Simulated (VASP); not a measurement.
```yaml
crystal:
  lattice:
    - [1.90724, -3.14069, 0.00000]
    - [1.90724, 3.14069, 0.00000]
    - [0.00000, 0.00000, 5.75739]
  atoms:
    - { symbol: Mn, position: [0.00000, 0.00000, 0.50000], spin: 3.6 }
    - { symbol: Mn, position: [0.00000, 0.00000, 0.00000], spin: 3.6 }
    - { symbol: As, position: [0.33333, 0.66667, 0.25000] }
    - { symbol: As, position: [0.69326, 0.35993, 0.75000] }
```

Level of theory: PBE GGA + U (Dudarev), VASP's PBE PAW potentials (set 64) (plane waves; VASP). Run with 400 eV cut-off, 9×9×5 Γ-centred mesh, first-order Methfessel-Paxton smearing of 0.10 eV, potentials Mn_pv As, U − J: Mn 2.00 eV.

The moments were started parallel, and other spin orders were not tried in this run.

### Question
Predict the cell moment, energy per atom (σ→0), pressure, largest force, band gap (on the k-mesh) with the smallest direct gap where there is one.

### Answer

```json
{
 "band gap (on the k-mesh)": "none (metal, semimetal or under 0.01 eV)",
 "cell_moment": "7.44 μB",
 "energy per atom (σ→0)": "-6.418 eV/atom",
 "pressure": "4.31 GPa",
 "largest_force": "0.656 eV/Å"
}
```

### Question
Give the moment on each site (PAW-sphere projection).

### Answer

| site | moment (μB) |
|---|---|
| Mn1 | 3.83 |
| Mn2 | 3.83 |
| As3 | -0.17 |
| As4 | -0.17 |

The compound is MnAs in the NiAs type structure. The cell was not relaxed at this level, atoms are displaced from their ideal sites. The run is one of a series of settings (LDAU = .TRUE., LDAUJ = 0 0, LDAUL = 2 -1, LDAUTYPE = 2, LDAUU = 2.0 0 against the base run), some of them coarse on purpose.
